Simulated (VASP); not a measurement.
OSZICAR of a VASP run on ZrO$_{2}$ (relaxed from the tetragonal-ZrO2 structure, space group P4_2/nmc):

**OSZICAR**
```
       N       E                     dE             d eps       ncg     rms          rms(c)
DAV:   1     0.449853815121E+03    0.44985E+03   -0.27300E+04  1680   0.170E+03
DAV:   2    -0.401380441311E+02   -0.48999E+03   -0.47889E+03  2288   0.452E+02
DAV:   3    -0.681258696239E+02   -0.27988E+02   -0.27900E+02  2392   0.107E+02
DAV:   4    -0.695796027657E+02   -0.14537E+01   -0.14529E+01  2452   0.196E+01
DAV:   5    -0.696178280101E+02   -0.38225E-01   -0.38223E-01  2112   0.262E+00    0.362E+01
DAV:   6    -0.572786248957E+02    0.12339E+02   -0.70789E+01  2012   0.541E+01    0.155E+01
DAV:   7    -0.573616945738E+02   -0.83070E-01   -0.47938E+00  2320   0.134E+01    0.814E+00
DAV:   8    -0.573383894846E+02    0.23305E-01   -0.36220E-01  1976   0.458E+00    0.112E+00
DAV:   9    -0.573391389931E+02   -0.74951E-03   -0.68102E-02  2148   0.142E+00    0.490E-01
DAV:  10    -0.573402600444E+02   -0.11211E-02   -0.21398E-02  1936   0.112E+00    0.269E-01
DAV:  11    -0.573400240977E+02    0.23595E-03   -0.43620E-03  1840   0.466E-01    0.133E-01
DAV:  12    -0.573399868359E+02    0.37262E-04   -0.38569E-04  1916   0.138E-01    0.272E-02
DAV:  13    -0.573399921029E+02   -0.52671E-05   -0.39017E-05  2296   0.419E-02    0.784E-03
DAV:  14    -0.573399926968E+02   -0.59382E-06   -0.11810E-06  1204   0.707E-03
   1 F= -.57339993E+02 E0= -.57339993E+02  d E =-.573400E+02
       N       E                     dE             d eps       ncg     rms          rms(c)
DAV:   1    -0.573427242126E+02   -0.27321E-02   -0.20407E-01  1680   0.376E+00    0.553E-01
DAV:   2    -0.573409917915E+02    0.17324E-02   -0.10139E-02  2176   0.675E-01    0.235E-01
DAV:   3    -0.573403446626E+02    0.64713E-03   -0.16188E-03  2324   0.314E-01    0.678E-02
DAV:   4    -0.573403411330E+02    0.35296E-05   -0.34573E-04  2588   0.943E-02    0.511E-02
DAV:   5    -0.573403504991E+02   -0.93661E-05   -0.22176E-05  2412   0.262E-02    0.235E-02
DAV:   6    -0.573403509945E+02   -0.49539E-06   -0.25654E-05  2788   0.272E-02    0.320E-03
DAV:   7    -0.573403505627E+02    0.43181E-06   -0.11903E-06  1052   0.715E-03
   2 F= -.57340351E+02 E0= -.57340351E+02  d E =-.357866E-03
       N       E                     dE             d eps       ncg     rms          rms(c)
DAV:   1    -0.573405221300E+02   -0.17114E-03   -0.11586E-02  1680   0.896E-01    0.132E-01
DAV:   2    -0.573404214245E+02    0.10071E-03   -0.57411E-04  2184   0.161E-01    0.559E-02
DAV:   3    -0.573403830641E+02    0.38360E-04   -0.92445E-05  2340   0.749E-02    0.162E-02
DAV:   4    -0.573403840016E+02   -0.93750E-06   -0.19303E-05  2568   0.223E-02    0.122E-02
DAV:   5    -0.573403862343E+02   -0.22327E-05   -0.10100E-06  1028   0.629E-03    0.550E-03
DAV:   6    -0.573403880447E+02   -0.18104E-05   -0.17010E-06  1064   0.726E-03    0.616E-04
DAV:   7    -0.573403881624E+02   -0.11765E-06   -0.39391E-07   840   0.418E-03
   3 F= -.57340388E+02 E0= -.57340388E+02  d E =-.395466E-03
       N       E                     dE             d eps       ncg     rms          rms(c)
DAV:   1    -0.573406214736E+02   -0.23343E-03   -0.16475E-01  1680   0.282E+00    0.222E-01
DAV:   2    -0.573407078763E+02   -0.86403E-04   -0.34720E-03  2028   0.367E-01    0.111E-01
DAV:   3    -0.573406470147E+02    0.60862E-04   -0.25347E-04  2384   0.119E-01    0.236E-02
DAV:   4    -0.573406456940E+02    0.13208E-05   -0.45263E-05  2432   0.398E-02    0.122E-02
DAV:   5    -0.573406481697E+02   -0.24758E-05   -0.25951E-06  1464   0.995E-03    0.692E-03
DAV:   6    -0.573406508304E+02   -0.26606E-05   -0.16899E-06   964   0.100E-02    0.103E-03
DAV:   7    -0.573406508880E+02   -0.57625E-07   -0.41024E-07   840   0.464E-03
   4 F= -.57340651E+02 E0= -.57340651E+02  d E =-.262726E-03
       N       E                     dE             d eps       ncg     rms          rms(c)
DAV:   1    -0.573406540836E+02   -0.32532E-05   -0.31524E-03  1680   0.390E-01    0.308E-02
DAV:   2    -0.573406557085E+02   -0.16249E-05   -0.65731E-05  2076   0.504E-02    0.154E-02
DAV:   3    -0.573406543796E+02    0.13289E-05   -0.43575E-06  1548   0.163E-02    0.307E-03
DAV:   4    -0.573406545156E+02   -0.13601E-06   -0.11472E-06  1004   0.649E-03
   5 F= -.57340655E+02 E0= -.57340655E+02  d E =-.266353E-03
       N       E                     dE             d eps       ncg     rms          rms(c)
DAV:   1    -0.573409748769E+02   -0.32050E-03   -0.15085E-01  1680   0.267E+00    0.124E-01
DAV:   2    -0.573410064314E+02   -0.31554E-04   -0.31218E-03  2008   0.359E-01    0.617E-02
DAV:   3    -0.573409190872E+02    0.87344E-04   -0.23201E-04  2168   0.120E-01    0.375E-02
DAV:   4    -0.573409150754E+02    0.40118E-05   -0.42280E-05  2516   0.374E-02    0.249E-02
DAV:   5    -0.573409136181E+02    0.14573E-05   -0.26127E-06  1444   0.121E-02    0.551E-03
DAV:   6    -0.573409129097E+02    0.70836E-06   -0.13527E-06   884   0.984E-03
   6 F= -.57340913E+02 E0= -.57340913E+02  d E =-.258394E-03
       N       E                     dE             d eps       ncg     rms          rms(c)
DAV:   1    -0.573411691969E+02   -0.25558E-03   -0.21187E-01  1680   0.317E+00    0.147E-01
DAV:   2    -0.573412108770E+02   -0.41680E-04   -0.43508E-03  2008   0.424E-01    0.725E-02
DAV:   3    -0.573410886271E+02    0.12225E-03   -0.32542E-04  2144   0.142E-01    0.443E-02
DAV:   4    -0.573410836400E+02    0.49871E-05   -0.59145E-05  2524   0.441E-02    0.296E-02
DAV:   5    -0.573410821267E+02    0.15133E-05   -0.40035E-06  1704   0.146E-02    0.635E-03
DAV:   6    -0.573410812690E+02    0.85771E-06   -0.17100E-06   984   0.111E-02
   7 F= -.57341081E+02 E0= -.57341081E+02  d E =-.426753E-03
```

**Question.** Which electronic solver shows in the log?

**Answer.** It is blocked Davidson (ALGO = Normal, or the opening steps of other solvers). The INCAR had ALGO = Normal.

**Question.** Can the final energy be trusted as converged?

**Answer.** The calculation finished and met its thresholds. It stopped with EDIFF = 1E-6, NELM = 100, NSW = 60 and EDIFFG = -0.02 after 7 ionic steps (PBE GGA, plane waves, VASP's PBE PAW potentials (set 64)).

The structure was generated: ZrO2 was built in its tetragonal form (P4_2/nmc), a known high-temperature phase; at room temperature pure ZrO2 is monoclinic. This run relaxes it. Symmetry was kept, so distortions that lower it aren't found. The start is the result of an earlier pass.
